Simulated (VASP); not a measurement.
# A VASP study of BaZrO3 (LDA): structure first, properties next, part 2 of 6

What structure does BaZrO3 take at this level, and what are its properties? The start is a cell from a database of measured crystal structures.

VASP 6.6.1, plane waves and PAW; the level of theory is named at each step.

So far, gap on the k-mesh (eV): step 2 (relaxing cell and atoms (LDA)) 3.22.

### 4. Density, ELF and potential (LDA)

Level of this step: LDA; plane waves and PAW (Ba_sv, Zr_sv, O) (VASP).

The relaxed cell gets a fresh self-consistent run, on a basis set for its own volume, to fix the density and to check the remaining stress.

File INCAR:

```
SYSTEM = BaZrO3
PREC = Accurate
ENCUT = 520
EDIFF = 1E-06
NELM = 100
ISMEAR = -1
SIGMA = 0.05
LREAL = .FALSE.
ALGO = Normal
GGA = CA
NBANDS = 26
LORBIT = 11
LWAVE = .FALSE.
LCHARG = .TRUE.
ISIF = 2
LELF = .TRUE.
LVHAR = .TRUE.
```

File POSCAR:

```
BaZrO3
1.0
    4.1594782607      0.0000000000      0.0000000000
    0.0000000000      4.1594782607      0.0000000000
    0.0000000000      0.0000000000      4.1594782607
Ba Zr O
1 1 3
Direct
    0.0000000000      0.0000000000      0.0000000000
    0.5000000000      0.5000000000      0.5000000000
    0.5000000000      0.5000000000      0.0000000000
    0.5000000000      0.0000000000      0.5000000000
    0.0000000000      0.5000000000      0.5000000000
```

File KPOINTS:

```
Automatic mesh
0
Gamma
5 5 5
0 0 0
```

The projector-augmented-wave data sets are Ba_sv, Zr_sv and O (LDA family, release 64).

Run with:

```
$ mpirun -np 2 vasp_std
```

Log:

```text
[banner, memory and clock lines left out]
running    2 mpi-ranks, on    1 nodes
 distrk:  each k-point on    2 cores,    1 groups
 distr:  one band on    1 cores,    2 groups

 POSCAR found type information on POSCAR BaZrO
 POSCAR found :  3 types and       5 ions
 LDA part: xc-table for (Slater(with rela. corr.)+CA(PZ))
 , standard interpolation
 POSCAR, INCAR and KPOINTS ok, starting setup
 FFT: planning ... GRIDC
 FFT: planning ... GRID_SOFT
 FFT: planning ... GRID
 WAVECAR not read
 entering main loop
       N       E                     dE             d eps       ncg     rms          rms(c)
DAV:   1     0.306994148498E+03    0.30699E+03   -0.22158E+04   520   0.151E+03
DAV:   2    -0.333012628307E+02   -0.34030E+03   -0.33453E+03   646   0.375E+02
[... 1 cycle as in an earlier step ...]
DAV:   4    -0.530655814868E+02   -0.49519E+00   -0.49479E+00   736   0.108E+01
DAV:   5    -0.530739516087E+02   -0.83701E-02   -0.83692E-02   742   0.119E+00    0.306E+01
DAV:   6    -0.459695203930E+02    0.71044E+01   -0.40031E+01   594   0.406E+01    0.140E+01
DAV:   7    -0.458096038881E+02    0.15992E+00   -0.30871E+00   740   0.101E+01    0.850E+00
DAV:   8    -0.457445074637E+02    0.65096E-01   -0.31814E-01   634   0.432E+00    0.657E-01
DAV:   9    -0.457402926698E+02    0.42148E-02   -0.51183E-02   754   0.130E+00    0.484E-01
DAV:  10    -0.457402611127E+02    0.31557E-04   -0.12936E-02   730   0.954E-01    0.252E-01
DAV:  11    -0.457398993746E+02    0.36174E-03   -0.22017E-03   668   0.410E-01    0.282E-02
DAV:  12    -0.457399011380E+02   -0.17634E-05   -0.10908E-04   720   0.729E-02    0.263E-02
DAV:  13    -0.457398992324E+02    0.19056E-05   -0.80445E-06   650   0.200E-02    0.281E-03
DAV:  14    -0.457398992352E+02   -0.28008E-08   -0.56876E-07   318   0.659E-03
   1 F= -.45739899E+02 E0= -.45739899E+02  d E =-.411498E-10
```

Elapsed: 13 s, on 2 MPI ranks of AMD EPYC 7R43, shared host; peak memory 0.21 GiB.

Parts of OUTCAR (step 4):

```text
The static configuration has the point symmetry O_h .

 Found     10 irreducible k-points:

   NELECT =      40.0000    total number of electrons

 E-fermi :   4.6755

  Total       -0.0130312     -0.0130312     -0.0130312      0.0000000     -0.0000000      0.0000000
  in kB       -0.2901198     -0.2901198     -0.2901198      0.0000000     -0.0000000      0.0000000
  external PRESSURE =      -0.2901198 kB  Pullay stress =       0.0000000 kB

  FREE ENERGIE OF THE ION-ELECTRON SYSTEM (eV)
  ---------------------------------------------------
  free  energy   TOTEN  =       -45.7398992352 eV

  energy  without entropy=      -45.7398992351  energy(sigma->0) =      -45.73989924

[... 17 parts as in an earlier step ...]
```

Numbers from this step:

```
SCF cycles : 14
```

Valence electrons inside each PAW sphere by angular momentum. Sphere charges, by row:

| atom | s (e) | p (e) | d (e) | tot (e) |
| --- | --- | --- | --- | --- |
| Ba1 | 2 | 5.619 | 0.29 | 7.909 |
| Zr2 | 2.21 | 6.098 | 1.484 | 9.793 |
| O3 | 1.551 | 3.475 | 0 | 5.027 |
| O4 | 1.551 | 3.475 | 0 | 5.027 |
| O5 | 1.551 | 3.475 | 0 | 5.027 |

ELF in the ac plane at fractional y = 0.500, with atoms of Zr and O within 0.2 Å of it. It is the smooth field of the valence electrons, not physical close to the nuclei.

Values, 14 rows by 14 columns, each cell a mean:
```
0.02 0.02 0.09 0.35 0.71 0.82 0.72 0.63 0.78 0.81 0.59 0.26 0.05 0.02
0.05 0.04 0.07 0.21 0.58 0.77 0.82 0.82 0.82 0.74 0.43 0.15 0.05 0.05
0.30 0.23 0.11 0.09 0.22 0.36 0.45 0.47 0.42 0.33 0.15 0.09 0.15 0.26
0.63 0.57 0.32 0.12 0.09 0.16 0.28 0.31 0.24 0.14 0.08 0.15 0.43 0.59
0.81 0.80 0.61 0.23 0.21 0.52 0.73 0.75 0.68 0.44 0.14 0.33 0.74 0.81
0.72 0.80 0.73 0.30 0.38 0.73 0.81 0.80 0.81 0.68 0.24 0.42 0.82 0.78
0.45 0.70 0.76 0.34 0.48 0.78 0.78 0.74 0.80 0.75 0.31 0.47 0.82 0.63
0.60 0.76 0.75 0.33 0.44 0.77 0.80 0.78 0.81 0.73 0.28 0.45 0.82 0.72
0.81 0.81 0.65 0.25 0.26 0.60 0.77 0.78 0.73 0.52 0.16 0.36 0.77 0.82
0.74 0.70 0.45 0.16 0.11 0.26 0.44 0.48 0.38 0.21 0.09 0.22 0.58 0.71
0.39 0.32 0.15 0.09 0.16 0.25 0.33 0.34 0.30 0.23 0.12 0.09 0.21 0.35
0.11 0.09 0.07 0.15 0.45 0.65 0.75 0.76 0.73 0.61 0.32 0.11 0.07 0.09
0.02 0.03 0.09 0.32 0.70 0.81 0.76 0.70 0.80 0.80 0.57 0.23 0.04 0.02
0.01 0.02 0.11 0.39 0.74 0.81 0.60 0.45 0.72 0.81 0.63 0.30 0.05 0.02
```
Columns run along a (4.2 Å), rows up along c (4.2 Å). Atoms in or near the plane, at fractional coordinates: Zr at (0.50, 0.50), O at (0.50, 0.00), O at (0.00, 0.50).

Electrostatic potential energy in the ac plane at fractional y = 0.500, with atoms of Zr and O within 0.2 Å of it. With pseudopotentials it is smooth inside the atoms' cores, unlike the true potential.

Ten even steps from '_' (-64 eV) to '@' (4 eV), each cell a mean:
```
@@@@@@@@@@##::..--%%@@@@@@@@
@@@@@@@@@@@@**++##@@@@@@@@@@
@@@@@@@@@@@@%%%%%%@@@@@@@@@@
@@@@@@@@@@%%****##%%@@@@@@@@
##%%@@@@##==::..--++%%@@@@%%
::==%%%%++::______--##%%##--
..::##%%==..______..**%%++..
..::%%%%==..______::**%%**::
**##@@@@**--....::==%%@@@@##
@@@@@@@@%%**====++##@@@@@@@@
@@@@@@@@@@@@%%%%%%@@@@@@@@@@
@@@@@@@@@@@@%%##%%@@@@@@@@@@
@@@@@@@@@@##::::==%%@@@@@@@@
@@@@@@@@@@**....::##@@@@@@@@
```
Columns run along a (4.2 Å; values clipped at the 3rd and 97th percentile), rows up along c (4.2 Å). Atoms in or near the plane, at fractional coordinates: Zr at (0.50, 0.50), O at (0.50, 0.00), O at (0.00, 0.50).

Valence density in the ac plane at fractional y = 0.500, with atoms of Zr and O within 0.2 Å of it. It is the smooth field of the valence electrons, not physical close to the nuclei.

Ten even steps from '_' (0.0 e/Å³) to '@' (7.3 e/Å³), each cell a mean:
```
__________::**%%==..________
__________..----::__________
______________..____________
______________..____________
::..______..----::..______..
**==..__..--++**==::____::==
@@**::__..==####**--....--%%
%%++..__..--**##++--____--**
::::______..--==--..____..::
____________......__________
____________________________
____________..::..__________
__________::++**==..________
__________::%%@@**::________
```
Columns run along a (4.2 Å), rows up along c (4.2 Å). Atoms in or near the plane, at fractional coordinates: Zr at (0.50, 0.50), O at (0.50, 0.00), O at (0.00, 0.50).

In this run the pressure is -0.03 GPa, small enough to go on.

### 5. Bands along the symmetry lines (LDA)

Levels along the symmetry lines show where the bands peak and cross; KPOINTS_OPT computes them in the converged potential.

File INCAR:

```
SYSTEM = BaZrO3
PREC = Accurate
ENCUT = 520
EDIFF = 1E-06
NELM = 100
ISMEAR = -1
SIGMA = 0.05
LREAL = .FALSE.
ALGO = Normal
GGA = CA
NBANDS = 35
LORBIT = 11
LWAVE = .FALSE.
LCHARG = .FALSE.
KPAR = 2
```

POSCAR is that of step 4.

KPOINTS is that of step 4.

File KPOINTS_OPT:

```
Line mode
16
Line-mode
Reciprocal
  0.00000000   0.00000000   0.00000000 GAMMA
  0.00000000   0.50000000   0.00000000 X

  0.00000000   0.50000000   0.00000000 X
  0.50000000   0.50000000   0.00000000 M

  0.50000000   0.50000000   0.00000000 M
  0.00000000   0.00000000   0.00000000 GAMMA

  0.00000000   0.00000000   0.00000000 GAMMA
  0.50000000   0.50000000   0.50000000 R

  0.50000000   0.50000000   0.50000000 R
  0.00000000   0.50000000   0.00000000 X

  0.50000000   0.50000000   0.00000000 M
  0.50000000   0.50000000   0.50000000 R
```

Run with:

```
$ mpirun -np 2 vasp_std
```

Log:

```text
[... set-up lines as in an earlier step ...]
 entering main loop
       N       E                     dE             d eps       ncg     rms          rms(c)
DAV:   1     0.282449352933E+03    0.28245E+03   -0.21325E+04   700   0.112E+03
DAV:   2    -0.335824345601E+02   -0.31603E+03   -0.30250E+03   835   0.299E+02
DAV:   3    -0.525416752728E+02   -0.18959E+02   -0.18817E+02  1029   0.658E+01
DAV:   4    -0.530698225256E+02   -0.52815E+00   -0.52630E+00   988   0.806E+00
DAV:   5    -0.530740267482E+02   -0.42042E-02   -0.42040E-02   903   0.723E-01    0.306E+01
DAV:   6    -0.460649464574E+02    0.70091E+01   -0.20398E+01   776   0.301E+01    0.118E+01
DAV:   7    -0.458247982912E+02    0.24015E+00   -0.18556E+00   876   0.713E+00    0.959E+00
DAV:   8    -0.457644479140E+02    0.60350E-01   -0.44647E-01   834   0.450E+00    0.338E+00
DAV:   9    -0.457400783737E+02    0.24370E-01   -0.74544E-02   791   0.172E+00    0.611E-01
DAV:  10    -0.457399745203E+02    0.10385E-03   -0.55617E-03   872   0.543E-01    0.144E-01
DAV:  11    -0.457398983383E+02    0.76182E-04   -0.57687E-04   783   0.186E-01    0.332E-02
DAV:  12    -0.457399015169E+02   -0.31786E-05   -0.35581E-05   874   0.388E-02    0.386E-02
DAV:  13    -0.457398992033E+02    0.23137E-05   -0.46386E-06   808   0.175E-02    0.204E-03
DAV:  14    -0.457398992419E+02   -0.38621E-07   -0.33056E-07   441   0.402E-03
   1 F= -.45739899E+02 E0= -.45739899E+02  d E =-.635277E-10
 Start KPOINTS_OPT (optional k-point list driver)
k-point batch [1-10\96]
       N       E                     dE             ncg
DAV:   1    -0.133919976347E+03   -0.24613E+04      700
DAV:   2    -0.305083425815E+04   -0.29169E+04      859
DAV:   3    -0.323384520908E+04   -0.18301E+03     1037
DAV:   4    -0.323704035197E+04   -0.31951E+01     1029
DAV:   5    -0.323706840257E+04   -0.28051E-01      917
DAV:   6    -0.323706860282E+04   -0.20025E-03      912
DAV:   7    -0.323706860922E+04   -0.64039E-05      850
DAV:   8    -0.323706860943E+04   -0.20429E-06      629
[...]
k-point batch [91-96\96]
       N       E                     dE             ncg
DAV:   1     0.556033098474E+04   -0.88797E+04      420
DAV:   2     0.372220417836E+04   -0.18381E+04      502
DAV:   3     0.359504222396E+04   -0.12716E+03      704
DAV:   4     0.359264067317E+04   -0.24016E+01      576
DAV:   5     0.359260100268E+04   -0.39670E-01      529
DAV:   6     0.359260072631E+04   -0.27638E-03      528
DAV:   7     0.359260072054E+04   -0.57716E-05      521
DAV:   8     0.359260072040E+04   -0.13308E-06      384
```

The job ended after 69 s (2 MPI ranks; peak memory 0.3 GiB; 2.3 min of CPU time).

Parts of OUTCAR (step 5):

```text
   k-points           NKPTS =     10   k-points in BZ     NKDIM =     10   number of bands    NBANDS=     35

   NELECT =      40.0000    total number of electrons

 E-fermi :   4.6528

 k-point     1 :       0.0000    0.0000    0.0000
  band No.  band energies     occupation
    ...
     16       2.6001      2.00000
     17       2.6001      2.00000
     18       3.4481      2.00000
     19       3.4481      2.00000
     20       3.4481      2.00000
     21       6.7527      0.00000
     22       6.7527      0.00000
     23       6.7527      0.00000
     24       8.1795      0.00000
     25       8.1795      0.00000
    ...

  Total       -0.0117113     -0.0117113     -0.0117113      0.0000000     -0.0000000     -0.0000000
  in kB       -0.2607353     -0.2607353     -0.2607353      0.0000000     -0.0000000     -0.0000000
  external PRESSURE =      -0.2607353 kB  Pullay stress =       0.0000000 kB

  FREE ENERGIE OF THE ION-ELECTRON SYSTEM (eV)
  ---------------------------------------------------
  free  energy   TOTEN  =       -45.7398992419 eV

  energy  without entropy=      -45.7398992418  energy(sigma->0) =      -45.73989924

[... 9 parts as in an earlier step ...]

[... 8 further parts left out ...]
```

This step gave:

```
bands                             : 35
Fermi energy                      : 4.653 eV
pressure                          : -0.02607 GPa
least gap on mesh and path        : 3.114 eV
least direct gap on mesh and path : 3.304 eV
valence top at k                  : 0.5, 0.5, 0.5
```

The electronic bands at the labelled points (eV, zero at the valence-band top; v1 is the highest filled band, c1 the lowest empty one):

| point | v4 | v3 | v2 | v1 | c1 | c2 | c3 | c4 |
| --- | --- | --- | --- | --- | --- | --- | --- | --- |
| Γ | -1.04 | -0.19 | -0.19 | -0.19 | 3.11 | 3.11 | 3.11 | 4.54 |
| 0.47 of the way | -1.41 | -1.24 | -0.32 | -0.32 | 3.30 | 4.26 | 4.26 | 5.36 |
| X | -1.80 | -1.79 | -0.41 | -0.41 | 3.59 | 5.80 | 5.80 | 6.42 |
| 0.53 of the way | -1.32 | -1.14 | -0.64 | -0.42 | 4.81 | 5.77 | 5.96 | 7.24 |
| M | -0.93 | -0.93 | -0.73 | -0.08 | 5.77 | 5.77 | 6.52 | 6.61 |
| 0.53 of the way | -1.41 | -1.02 | -0.56 | -0.50 | 4.36 | 4.42 | 4.65 | 6.24 |
| Γ | -1.04 | -0.19 | -0.19 | -0.19 | 3.11 | 3.11 | 3.11 | 4.54 |
| 0.47 of the way | -1.90 | -0.75 | -0.75 | -0.60 | 4.82 | 4.82 | 5.16 | 6.86 |
| R | -2.57 | 0.00 | 0.00 | 0.00 | 6.00 | 6.00 | 6.00 | 7.17 |
| 0.47 of the way | -2.14 | -0.81 | -0.53 | -0.39 | 5.46 | 5.99 | 6.25 | 7.17 |
| X | -1.80 | -1.79 | -0.41 | -0.41 | 3.59 | 5.80 | 5.80 | 6.42 |
| jump to M | -0.93 | -0.93 | -0.73 | -0.08 | 5.77 | 5.77 | 6.52 | 6.61 |
| 0.47 of the way | -2.18 | -0.56 | -0.56 | -0.05 | 6.06 | 6.06 | 6.37 | 6.87 |
| R | -2.57 | 0.00 | 0.00 | 0.00 | 6.00 | 6.00 | 6.00 | 7.17 |

Of the projections kept (Ba, Zr, O), the largest for each band there; the rest of the weight can lie on other orbitals:

| point | v4 | v3 | v2 | v1 | c1 | c2 | c3 | c4 |
| --- | --- | --- | --- | --- | --- | --- | --- | --- |
| Γ | O 1.00 | O 0.95 | O 0.95 | O 0.95 | Zr 0.87 | Zr 0.87 | Zr 0.87 | Ba 0.93 |
| X | O 0.76 | O 0.88 | O 0.94 | O 0.94 | Zr 1.00 | Zr 0.77 | Zr 0.77 | Ba 0.67 |
| M | O 0.90 | O 0.90 | O 0.89 | O 0.98 | Zr 0.70 | Zr 0.70 | Zr 0.61 | Ba 0.69 |
| Γ | O 1.00 | O 0.95 | O 0.95 | O 0.95 | Zr 0.87 | Zr 0.87 | Zr 0.87 | Ba 0.93 |
| R | O 0.63 | O 1.00 | O 1.00 | O 1.00 | Ba 0.87 | Ba 0.87 | Ba 0.87 | Zr 0.78 |
| X | O 0.76 | O 0.88 | O 0.94 | O 0.94 | Zr 1.00 | Zr 0.77 | Zr 0.77 | Ba 0.67 |

The path lowers the gap by 0.11 eV against the mesh alone, so a band edge lies off the mesh.

On this path the gap is indirect, 3.11 eV, with the valence top at R and the conduction bottom at Γ. The least direct gap is 3.30 eV.

### 6. Total and projected DOS (LDA)

Here the states are counted by energy and projected on the atoms. The mesh is finer than in the run before.

INCAR, as its differences from that of step 5:

```diff
@@ -5,3 +5,3 @@
 NELM = 100
-ISMEAR = -1
+ISMEAR = -5
 SIGMA = 0.05
@@ -15 +15,2 @@
 KPAR = 2
+NEDOS = 2001
```

POSCAR is that of step 5.

File KPOINTS:

```
Automatic mesh
0
Gamma
7 7 7
0 0 0
```

Run with:

```
$ mpirun -np 2 vasp_std
```

Log:

```text
[... set-up lines as in an earlier step ...]
 entering main loop
       N       E                     dE             d eps       ncg     rms          rms(c)
DAV:   1     0.280922380901E+03    0.28092E+03   -0.21451E+04  1400   0.113E+03
DAV:   2    -0.336212422970E+02   -0.31454E+03   -0.30191E+03  1691   0.301E+02
DAV:   3    -0.525055699292E+02   -0.18884E+02   -0.18731E+02  2096   0.647E+01
DAV:   4    -0.530674125790E+02   -0.56184E+00   -0.55989E+00  1953   0.881E+00
DAV:   5    -0.530740328340E+02   -0.66203E-02   -0.66196E-02  1876   0.907E-01    0.306E+01
DAV:   6    -0.460687810283E+02    0.70053E+01   -0.20766E+01  1538   0.302E+01    0.118E+01
DAV:   7    -0.458262942030E+02    0.24249E+00   -0.18520E+00  1731   0.716E+00    0.959E+00
DAV:   8    -0.457661150232E+02    0.60179E-01   -0.44676E-01  1640   0.450E+00    0.343E+00
DAV:   9    -0.457416963651E+02    0.24419E-01   -0.74341E-02  1602   0.173E+00    0.613E-01
DAV:  10    -0.457415964084E+02    0.99957E-04   -0.57354E-03  1762   0.553E-01    0.150E-01
DAV:  11    -0.457415124432E+02    0.83965E-04   -0.60859E-04  1545   0.192E-01    0.342E-02
DAV:  12    -0.457415156003E+02   -0.31571E-05   -0.38016E-05  1701   0.403E-02    0.409E-02
DAV:  13    -0.457415131926E+02    0.24077E-05   -0.51483E-06  1649   0.183E-02    0.212E-03
DAV:  14    -0.457415132226E+02   -0.30016E-07   -0.33936E-07   860   0.412E-03
   1 F= -.45741513E+02 E0= -.45741513E+02  d E =0.000000E+00
```

Elapsed: 26 s, on 2 MPI ranks; peak memory 0.3 GiB.

From OUTCAR (step 6):

```text
   k-points           NKPTS =     20   k-points in BZ     NKDIM =     20   number of bands    NBANDS=     35

   NELECT =      40.0000    total number of electrons

 E-fermi :   3.5877

 k-point     1 :       0.0000    0.0000    0.0000
  band No.  band energies     occupation
    ...
     16       2.5996      2.00000
     17       2.5996      2.00000
     18       3.4475      2.00000
     19       3.4475      2.00000
     20       3.4475      2.00000
     21       6.7534      0.00000
     22       6.7534      0.00000
     23       6.7534      0.00000
     24       8.1793      0.00000
     25       8.1793      0.00000
    ...

  Total       -0.0136881     -0.0136881     -0.0136881      0.0000000      0.0000000     -0.0000000
  in kB       -0.3047445     -0.3047445     -0.3047445      0.0000000      0.0000000     -0.0000000
  external PRESSURE =      -0.3047445 kB  Pullay stress =       0.0000000 kB

  FREE ENERGIE OF THE ION-ELECTRON SYSTEM (eV)
  ---------------------------------------------------
  free  energy   TOTEN  =       -45.7415132226 eV

  energy  without entropy=      -45.7415132226  energy(sigma->0) =      -45.74151322

[... 7 parts as in an earlier step ...]

[... 10 further parts left out ...]
```

Numbers from this step:

| Quantity | Value |
| --- | --- |
| irreducible k-points | 20 |
| Fermi energy | 3.588 eV |
| pressure | -0.03047 GPa |
| valence top at k | 0.4286, 0.4286, 0.4286 |
| gap on the k-mesh | 3.173 eV |
| least direct gap on the k-mesh | 3.306 eV |

The density of states has structure finer than the step of the table below, so its rows give means over 0.5 eV, whole bins alone (the curve runs from -12.0 to 7.76 eV). Peaks (eV: height): total -10.21: 20.7, -10.00: 20.5, -3.56: 11.0, -2.47: 23.2; O p -3.63: 5.75, -3.56: 5.78, -2.47: 10.7, -0.71: 6.49; Zr d -3.63: 3.08, -2.47: 2.76, 5.72: 4.18, 7.55: 0.873; Ba d 6.11: 0.883, 6.85: 1.44, 7.27: 1.63, 7.55: 1.72; Ba p -10.21: 18.2, -10.00: 18.2.

States under -12.0 eV and over 7.8 eV are left out; flat bands give spikes narrower than the energy grid, so sums over such rows miss the true count of states. Table of density of states by energy, zero at the valence-band top; means over each step; values in states/eV/cell:

| energy (eV) | total | O p | Zr d | Ba d | Ba p |
| --- | --- | --- | --- | --- | --- |
| -11.0 | 0 | 0 | 0 | 0 | 0 |
| -10.5 | 4.22 | 0.0613 | 0.0148 | 0.00153 | 3.58 |
| -10.0 | 8.25 | 0.0608 | 0.0144 | 0.00135 | 7.28 |
| -9.5 | 0 | 0 | 0 | 0 | 0 |
| -9.0 | 0 | 0 | 0 | 0 | 0 |
| -8.5 | 0 | 0 | 0 | 0 | 0 |
| -8.0 | 0 | 0 | 0 | 0 | 0 |
| -7.5 | 0 | 0 | 0 | 0 | 0 |
| -7.0 | 0 | 0 | 0 | 0 | 0 |
| -6.5 | 0 | 0 | 0 | 0 | 0 |
| -6.0 | 0 | 0 | 0 | 0 | 0 |
| -5.5 | 0 | 0 | 0 | 0 | 0 |
| -5.0 | 0 | 0 | 0 | 0 | 0 |
| -4.5 | 0 | 0 | 0 | 0 | 0 |
| -4.0 | 0.0291 | 0.0133 | 0.00525 | 4.5e-4 | 3.7e-5 |
| -3.5 | 4.57 | 2.33 | 0.939 | 0.0309 | 0.0235 |
| -3.0 | 3.10 | 1.54 | 0.434 | 0.0344 | 0.0398 |
| -2.5 | 7.31 | 3.60 | 0.824 | 0.151 | 0.306 |
| -2.0 | 5.59 | 2.94 | 0.398 | 0.155 | 0.127 |
| -1.5 | 3.92 | 2.29 | 0.142 | 0.0600 | 0.0707 |
| -1.0 | 4.74 | 3.02 | 0.0740 | 0.0639 | 0.0682 |
| -0.5 | 6.70 | 4.55 | 0.0886 | 0.0632 | 0.0812 |
| 0.0 | 1.18 | 0.839 | 0.00255 | 0.0107 | 0.00411 |
| 0.5 | 0 | 0 | 0 | 0 | 0 |
| 1.0 | 0 | 0 | 0 | 0 | 0 |
| 1.5 | 0 | 0 | 0 | 0 | 0 |
| 2.0 | 0 | 0 | 0 | 0 | 0 |
| 2.5 | 0 | 0 | 0 | 0 | 0 |
| 3.0 | 0.00453 | 2.3e-5 | 0.00276 | 3.6e-4 | 0 |
| 3.5 | 0.359 | 0.0119 | 0.219 | 0.0239 | 1.0e-4 |
| 4.0 | 1.13 | 0.0668 | 0.691 | 0.0590 | 6.8e-4 |
| 4.5 | 1.31 | 0.118 | 0.763 | 0.0786 | 0.00138 |
| 5.0 | 2.19 | 0.244 | 1.14 | 0.208 | 0.00350 |
| 5.5 | 3.64 | 0.488 | 1.79 | 0.415 | 0.00818 |
| 6.0 | 3.81 | 0.471 | 1.51 | 0.713 | 0.0112 |
| 6.5 | 1.89 | 0.206 | 0.303 | 0.641 | 0.00684 |
| 7.0 | 3.60 | 0.415 | 0.530 | 1.26 | 0.0209 |
| 7.5 | 4.12 | 0.474 | 0.618 | 1.46 | 0.0347 |

The gap on this mesh is 3.17 eV, over the 3.11 eV of the band run, since this mesh misses a band edge. In the top eV of the valence band the largest shares in the PAW spheres are O p 67 %. The rest lies in smaller channels or between the spheres.

[end of part 2 of 6]

[Lines on the potential files, build, host, timing and source positions are cut from VASP's logs without a mark.]

[Logs are printed without paths, hosts, clocks, repeated set-up lines and the standing remarks that a program may print on its own settings, such as how far it seeks lower states.]

[Hosts, paths, dates, database ids (printed as entryN), source tags and the programs' standing remarks are cut or masked in the printed files.]

[A measured line is paired with the nearest computed mode of its activity, which favours agreement.]

[In band tables of VASP the shares of atoms and orbitals are scaled to a sum of 1 inside the atoms' spheres.]
